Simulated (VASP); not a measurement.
All values below come from PBEsol GGA, VASP's PBE PAW potentials (set 64) (plane waves; VASP).

Input for VASP

File KPOINTS:
```
Automatic
0
Gamma
3 3 2
0 0 0
```

### INCAR
```
SYSTEM = HgTe
PREC = Accurate
ENCUT = 300
EDIFF = 1E-6
NELM = 100
ALGO = Normal
LREAL = .FALSE.
LASPH = .TRUE.
ISMEAR = -1
SIGMA = 0.02
GGA = PS
LMAXMIX = 6
LWAVE = .FALSE.
LCHARG = .FALSE.
ISIF = 3
IBRION = 2
NSW = 50
EDIFFG = -0.01
```

POSCAR:
```
HgTe
1
    4.6554400000     0.0000000000     0.0000000000
   -2.3277200000     4.0317290000     0.0000000000
    0.0000000000     0.0000000000    10.4231900000
Hg Te
3 3
Direct
  0.3220460000   0.3247030000  -0.0032910000
  0.6848680000  -0.0066640000   0.3344550000
  0.0062670000   0.6832540000   0.6667440000
  0.4796730000   0.4837490000   0.5005120000
  0.5105210000  -0.0003010000   0.8358810000
 -0.0033760000   0.5152590000   0.1656980000
```

POTCAR, in this order: Hg Te (PBE.64 set). Program: vasp_std.

Energy and stress use the plane-wave basis of the starting cell. Unless said otherwise, spin-orbit coupling is left out, though it shifts the bands of the heavy elements here.

Task: Estimate the energy per atom (σ→0), volume per atom, band gap (on the k-mesh).

Result: 
| Property | Value |
|---|---|
| energy per atom (σ→0) | -2.128 eV/atom |
| band gap (on the k-mesh) | 0.37 eV |
| volume per atom | 29.97 Å³/atom |

**OSZICAR**
```
...
  30 F= -.12766087E+02 E0= -.12766085E+02  d E =-.813976E-04
       N       E                     dE             d eps       ncg     rms          rms(c)
DAV:   1    -0.127662306813E+02   -0.14332E-03   -0.10311E-01   640   0.164E+00    0.108E-01
DAV:   2    -0.127662349706E+02   -0.42893E-05   -0.14118E-03   768   0.202E-01    0.450E-02
DAV:   3    -0.127661974065E+02    0.37564E-04   -0.48311E-05   720   0.463E-02    0.258E-02
DAV:   4    -0.127661849116E+02    0.12495E-04   -0.15502E-05   776   0.287E-02    0.849E-03
DAV:   5    -0.127661847825E+02    0.12907E-06   -0.27131E-06   576   0.117E-02
  31 F= -.12766185E+02 E0= -.12766183E+02  d E =-.178828E-03
```

The structure is the trigonal cinnabar-type phase of HgTe (space group 152 before the displacements), which forms under pressure. It isn't the zincblende phase of ambient conditions, which is a semimetal, so the gap here doesn't carry over to that phase. In the starting cell atoms are displaced from their ideal sites. This run relaxes it. The k-mesh is coarse (spacing up to 0.53 per Å, 2π included), so the numbers may not be converged in it. The run is one of a series of settings (EDIFFG = -0.01, IBRION = 2, ISIF = 3, NSW = 50 against the base run), some of them coarse on purpose.
